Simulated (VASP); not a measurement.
# TiCl2 (P4_2/mnm) in VASP: single point with PBE+U

Aim: the single point of TiCl2 with PBE+U.

All numbers are computed with VASP 6.6.1; they aren't measurements. Logs are shortened: lines on timing, memory, paths and dates and some standing lists are left out, and cuts for length are marked.

**1. The cell of the first run**

The structure is tetragonal, space group P4_2/mnm (No. 136). The conventional cell has a = 6.140 Å, b = 6.140 Å, c = 4.036 Å, α = 90.00°, β = 90.00°, γ = 90.00°. Within 3.5 Å of Ti (site symmetry mmm) lie 6 Cl at 2.64 Å. Within 3.5 Å of Cl (site symmetry m2m) lie 3 Ti at 2.64 Å and 1 Cl at 3.40 Å.

**2. Single point, PBE+U, collinear spin**

Input file INCAR:

```
SYSTEM = TiCl2
PREC = Accurate ; ENCUT = 500
EDIFF = 1E-6 ; ISMEAR = -1
SIGMA = 0.1 ; LREAL = .False.
LASPH = .True. ; NELM = 200
ALGO = Normal ; ISIF = 2
LWAVE = .False. ; LCHARG = .False.
ISPIN = 2 ; MAGMOM = 1 -1 0 0 0 0
LORBIT = 11 ; LMAXMIX = 4
LDAU = .True. ; LDAUTYPE = 2
LDAUL = 2 -1 ; LDAUU = 4.7 0
LDAUJ = 0 0 ; LDAUPRINT = 1
GGA = PE ; NBANDS = 39
GGA_COMPAT = .False.
```

Input file KPOINTS:

```
Automatic mesh
0
Gamma
  4 4 6
  0 0 0
```

Input file POSCAR:

```
TiCl2
1.0
    6.1395750500      0.0000000000      0.0000000000
    0.0000000000      6.1395750500      0.0000000000
    0.0000000000      0.0000000000      4.0358599500
Ti Cl
2 4
Direct
    0.0000000000      0.0000000000      0.0000000000
    0.5000000000      0.5000000000      0.5000000000
    0.3040000000      0.3040000000      0.0000000000
    0.6960000000      0.6960000000      0.0000000000
    0.8040000000      0.1960000000      0.5000000000
    0.1960000000      0.8040000000      0.5000000000
```

Potentials or basis: VASP PAW PBE potentials, release 64 (Ti_sv, Cl).

The run is started by

```bash
$ cat potpaw_PBE.64/Ti_sv/POTCAR potpaw_PBE.64/Cl/POTCAR > POTCAR
$ mpirun -np 1 vasp_std > vasp.out
```

OUTCAR:

```text
SYSTEM = TiCl2
   PREC = Accurate
   ENCUT = 500
   EDIFF = 1E-6
   ISMEAR = -1
   LREAL = .False.
   LASPH = .True.
   NELM = 200
   ISIF = 2
   ISPIN = 2
   LORBIT = 11
   GGA = PE

 ion  position               nearest neighbor table
   1  0.000  0.000  0.000-   3 2.64   4 2.64   5 2.64   6 2.64   5 2.64   6 2.64
   2  0.500  0.500  0.500-   5 2.64   6 2.64   3 2.64   4 2.64   3 2.64   4 2.64
   3  0.304  0.304  0.000-   1 2.64   2 2.64   2 2.64
   4  0.696  0.696  0.000-   1 2.64   2 2.64   2 2.64
   5  0.804  0.196  0.500-   2 2.64   1 2.64   1 2.64
   6  0.196  0.804  0.500-   2 2.64   1 2.64   1 2.64

  LATTYP: Found a simple tetragonal cell.
 ALAT       =     6.1395750500
 C/A-ratio  =     0.6573516762

  Lattice vectors:

 A1 = (   6.1395750500,   0.0000000000,   0.0000000000)
 A2 = (   0.0000000000,   6.1395750500,   0.0000000000)
 A3 = (   0.0000000000,   0.0000000000,   4.0358599500)

Analysis of symmetry for initial positions (statically):
=====================================================================
 Subroutine PRICEL returns:
 Original cell was already a primitive cell.

 Routine SETGRP: Setting up the symmetry group for a
 simple tetragonal supercell.

 Subroutine GETGRP returns: Found 16 space group operations
 (whereof  8 operations were pure point group operations)
 out of a pool of 16 trial point group operations.

The static configuration has the point symmetry D_2h.
 The point group associated with its full space group is D_4h.

Analysis of symmetry for dynamics (positions and initial velocities):
=====================================================================
 Subroutine PRICEL returns:
 Original cell was already a primitive cell.

 Routine SETGRP: Setting up the symmetry group for a
 simple tetragonal supercell.

 Subroutine GETGRP returns: Found 16 space group operations
 (whereof  8 operations were pure point group operations)
 out of a pool of 16 trial point group operations.

The dynamic configuration has the point symmetry D_2h.
 The point group associated with its full space group is D_4h.

Analysis of structural, dynamic, and magnetic symmetry:
=====================================================================
 Subroutine PRICEL returns:
 Original cell was already a primitive cell.

 Routine SETGRP: Setting up the symmetry group for a
 simple tetragonal supercell.

 Subroutine GETGRP returns: Found 16 space group operations
 (whereof  8 operations were pure point group operations)
 out of a pool of 16 trial point group operations.

The overall configuration has the point symmetry D_2h.
 The point group associated with its full space group is D_4h.

 Subroutine INISYM returns: Found 16 space group operations
 (whereof  8 operations are pure point group operations),
 and found     1 'primitive' translations

----------------------------------------------------------------------------------------

                                     Primitive cell

  volume of cell :     152.1292

  direct lattice vectors                    reciprocal lattice vectors
     6.139575050  0.000000000  0.000000000     0.162877722  0.000000000  0.000000000
     0.000000000  6.139575050  0.000000000     0.000000000  0.162877722  0.000000000
     0.000000000  0.000000000  4.035859950     0.000000000  0.000000000  0.247778667

  length of vectors
[... 159 lines left out ...]
  o =  0.0476  v =  0.0000  0.0000  0.0000  0.0000  0.0000 -0.0000 -0.7071  0.0000  0.7071  0.0000      0.0000  0.0000  0.0000  0.0000  0.0000  0.0000  0.0000  0.0000  0.0000  0.0000
  o =  0.0478  v =  0.0000  0.0000  0.0000  0.0000  0.0000 -0.8146  0.0000  0.5800 -0.0000  0.0000      0.0000  0.0000  0.0000  0.0000  0.0000  0.0000  0.0000  0.0000  0.0000  0.0000
  o =  0.0542  v = -0.6714  0.0000  0.7411 -0.0000  0.0000  0.0000  0.0000  0.0000  0.0000  0.0000      0.0000  0.0000  0.0000  0.0000  0.0000  0.0000  0.0000  0.0000  0.0000  0.0000
  o =  0.0545  v =  0.0000  0.7071 -0.0000 -0.7071  0.0000  0.0000  0.0000  0.0000  0.0000  0.0000      0.0000  0.0000  0.0000  0.0000  0.0000  0.0000  0.0000  0.0000  0.0000  0.0000
  o =  0.8528  v =  0.0000  0.7071  0.0000  0.7071 -0.0000  0.0000  0.0000  0.0000  0.0000  0.0000      0.0000  0.0000  0.0000  0.0000  0.0000  0.0000  0.0000  0.0000  0.0000  0.0000
  o =  0.8547  v = -0.7411  0.0000 -0.6714  0.0000 -0.0000  0.0000  0.0000  0.0000  0.0000  0.0000      0.0000  0.0000  0.0000  0.0000  0.0000  0.0000  0.0000  0.0000  0.0000  0.0000

atom =   2  type =  1  l = 2

 onsite density matrix

spin component  1

  0.0337  0.0000  0.0197  0.0000 -0.0000
  0.0000  0.0278  0.0000  0.0198  0.0000
  0.0197  0.0000  0.0201  0.0000  0.0000
  0.0000  0.0198  0.0000  0.0278  0.0000
 -0.0000  0.0000  0.0000  0.0000  0.0107

spin component  2

  0.4939  0.0000 -0.3983  0.0000  0.0000
  0.0000  0.4537  0.0000 -0.3992  0.0000
 -0.3983  0.0000  0.4150  0.0000  0.0000
  0.0000 -0.3992  0.0000  0.4537  0.0000
  0.0000  0.0000  0.0000  0.0000  0.0127

 occupancies and eigenvectors

  o =  0.0060  v = -0.5800  0.0000  0.8146 -0.0000 -0.0000  0.0000  0.0000  0.0000  0.0000  0.0000      0.0000  0.0000  0.0000  0.0000  0.0000  0.0000  0.0000  0.0000  0.0000  0.0000
  o =  0.0081  v =  0.0000  0.7071 -0.0000 -0.7071 -0.0000  0.0000  0.0000  0.0000  0.0000  0.0000      0.0000  0.0000  0.0000  0.0000  0.0000  0.0000  0.0000  0.0000  0.0000  0.0000
  o =  0.0107  v = -0.0000  0.0000  0.0000 -0.0000  1.0000  0.0000  0.0000  0.0000  0.0000  0.0000      0.0000  0.0000  0.0000  0.0000  0.0000  0.0000  0.0000  0.0000  0.0000  0.0000
  o =  0.0127  v =  0.0000  0.0000  0.0000  0.0000  0.0000  0.0000  0.0000  0.0000  0.0000 -1.0000      0.0000  0.0000  0.0000  0.0000  0.0000  0.0000  0.0000  0.0000  0.0000  0.0000
  o =  0.0476  v = -0.0000 -0.7071 -0.0000 -0.7071 -0.0000  0.0000  0.0000  0.0000  0.0000  0.0000      0.0000  0.0000  0.0000  0.0000  0.0000  0.0000  0.0000  0.0000  0.0000  0.0000
  o =  0.0478  v = -0.8146  0.0000 -0.5800  0.0000 -0.0000  0.0000  0.0000  0.0000  0.0000  0.0000      0.0000  0.0000  0.0000  0.0000  0.0000  0.0000  0.0000  0.0000  0.0000  0.0000
  o =  0.0542  v =  0.0000  0.0000  0.0000  0.0000  0.0000 -0.6714  0.0000 -0.7411  0.0000 -0.0000      0.0000  0.0000  0.0000  0.0000  0.0000  0.0000  0.0000  0.0000  0.0000  0.0000
  o =  0.0545  v =  0.0000  0.0000  0.0000  0.0000  0.0000  0.0000 -0.7071  0.0000 -0.7071 -0.0000      0.0000  0.0000  0.0000  0.0000  0.0000  0.0000  0.0000  0.0000  0.0000  0.0000
  o =  0.8528  v =  0.0000  0.0000  0.0000  0.0000  0.0000  0.0000 -0.7071  0.0000  0.7071 -0.0000      0.0000  0.0000  0.0000  0.0000  0.0000  0.0000  0.0000  0.0000  0.0000  0.0000
  o =  0.8547  v =  0.0000  0.0000  0.0000  0.0000  0.0000 -0.7411 -0.0000  0.6714  0.0000  0.0000      0.0000  0.0000  0.0000  0.0000  0.0000  0.0000  0.0000  0.0000  0.0000  0.0000

 number of electron      52.0000013 magnetization       0.0000000

 Free energy of the ion-electron system (eV)
  ---------------------------------------------------
  ext. energy  EPLUGINS =         0.00000000
  ---------------------------------------------------
  free energy    TOTEN  =       -27.90785149 eV

  energy without entropy =      -27.90785122  energy(sigma->0) =      -27.90785135

 E-fermi :   4.2584     XC(G=0):  -8.5356

 val. band max:        2.6860996256   @ k =   0.0000   0.0000   0.5000
 cond. band min:       5.7578532448   @ k =   0.5000   0.0000   0.5000
 fundamental gap:      3.0717536192
 Fermi energy:         4.2584358684

 spin component 1

 k-point     1 :       0.0000    0.0000    0.0000
  band No.  band energies     occupation
      1     -54.0329      1.00000
      2     -52.4046      1.00000
      3     -30.4305      1.00000
      4     -30.3859      1.00000
      5     -30.1958      1.00000
      6     -28.9983      1.00000
[... 973 lines left out ...]
     37       9.0348      0.00000
     38       9.0462      0.00000
 Fermi energy:         4.2584358684

 spin component 2

 k-point     1 :       0.0000    0.0000    0.0000
  band No.  band energies     occupation
      1     -54.0329      1.00000
      2     -52.4046      1.00000
      3     -30.4305      1.00000
      4     -30.3859      1.00000
      5     -30.1958      1.00000
      6     -28.9983      1.00000
[... 973 lines left out ...]
     37       9.0348      0.00000
     38       9.0462      0.00000
 [bands above 38 left out]

------------------------ aborting loop because EDIFF is reached ----------------------------------------

  FORCE on cell =-STRESS in cart. coord.  units (eV):
  Direction    XX          YY          ZZ          XY          YZ          ZX
  --------------------------------------------------------------------------------------
  -------------------------------------------------------------------------------------
  Total       -0.7198365     -0.7198365     -0.9098045     -0.0000000      0.0000000      0.0000000
  in kB       -7.5810911     -7.5810911     -9.5817749     -0.0000000      0.0000000      0.0000000
  external PRESSURE =      -8.2479857 kB  Pullay stress =       0.0000000 kB

 VOLUME and BASIS-vectors are now :
 -----------------------------------------------------------------------------
  energy-cutoff  :      500.00
  volume of cell :      152.13
      direct lattice vectors                 reciprocal lattice vectors
     6.139575050  0.000000000  0.000000000     0.162877722  0.000000000  0.000000000
     0.000000000  6.139575050  0.000000000     0.000000000  0.162877722  0.000000000
     0.000000000  0.000000000  4.035859950     0.000000000  0.000000000  0.247778667

 POSITION                                       TOTAL-FORCE (eV/Angst)
 -----------------------------------------------------------------------------------
      0.00000      0.00000      0.00000        -0.000000      0.000000      0.000000
      3.06979      3.06979      2.01793        -0.000000      0.000000      0.000000
      1.86643      1.86643      0.00000         0.013750      0.013750     -0.000000
      4.27314      4.27314      0.00000        -0.013750     -0.013750      0.000000
      4.93622      1.20336      2.01793         0.013750     -0.013750      0.000000
      1.20336      4.93622      2.01793        -0.013750      0.013750      0.000000
 -----------------------------------------------------------------------------------
    total drift:                                0.000000     -0.000000     -0.000000

  FREE ENERGIE OF THE ION-ELECTRON SYSTEM (eV)
  ---------------------------------------------------
  free  energy   TOTEN  =       -27.9078514862 eV

  energy  without entropy=      -27.9078512158  energy(sigma->0) =      -27.90785135

 total charge

# of ion       s       p       d       tot
------------------------------------------
    1        2.094   6.029   1.934  10.057
    2        2.094   6.029   1.934  10.057
    3        1.588   3.577   0.000   5.165
    4        1.588   3.577   0.000   5.165
    5        1.588   3.577   0.000   5.165
    6        1.588   3.577   0.000   5.165
--------------------------------------------------
tot         10.541  26.365   3.868  40.775

 magnetization (x)

# of ion       s       p       d       tot
------------------------------------------
    1        0.011   0.008   1.699   1.718
    2       -0.011  -0.008  -1.699  -1.718
    3        0.001   0.001   0.000   0.002
    4        0.001   0.001   0.000   0.002
    5       -0.001  -0.001   0.000  -0.002
    6       -0.001  -0.001   0.000  -0.002
--------------------------------------------------
tot          0.000   0.000   0.000   0.000
```

It took 6 min on 1 thread of Intel Xeon 8259CL, shared host; peak memory 0.4 GiB.

What came out:

* Free energy: -27.9079 eV
* Pressure: -0.8 GPa
* Largest force: 0.019 eV/Å
* Band gap on the k mesh: 3.07 eV (least direct gap 3.16 eV)
* Net moment: 0.00 μB per cell
* Site moments: Ti +1.72, -1.72; Cl +0.00, -0.00 (each value once) μB
* Valence electrons inside the program's atomic spheres: Ti 10.06; Cl 5.17

Forces in eV/Å, atoms in the order of the input:
```
Ti   0.000  0.000  0.000
Ti   0.000  0.000  0.000
Cl   0.014  0.014  0.000
Cl  -0.014 -0.014  0.000
Cl   0.014 -0.014  0.000
Cl  -0.014  0.014  0.000
```

Stress tensor (GPa, compression positive):
```
-0.76  0.00  0.00
 0.00 -0.76  0.00
 0.00  0.00 -0.96
```

Eigenvalues of the final occupation matrices:
| site | spin | trace | eigenvalues |
| --- | --- | --- | --- |
| site 1 d | 1 | 1.83 | 0.01 0.05 0.05 0.85 0.85 |
| site 1 d | 2 | 0.12 | 0.01 0.01 0.01 0.05 0.05 |
| site 2 d | 1 | 0.12 | 0.01 0.01 0.01 0.05 0.05 |
| site 2 d | 2 | 1.83 | 0.01 0.05 0.05 0.85 0.85 |

A k mesh can miss the band edges.
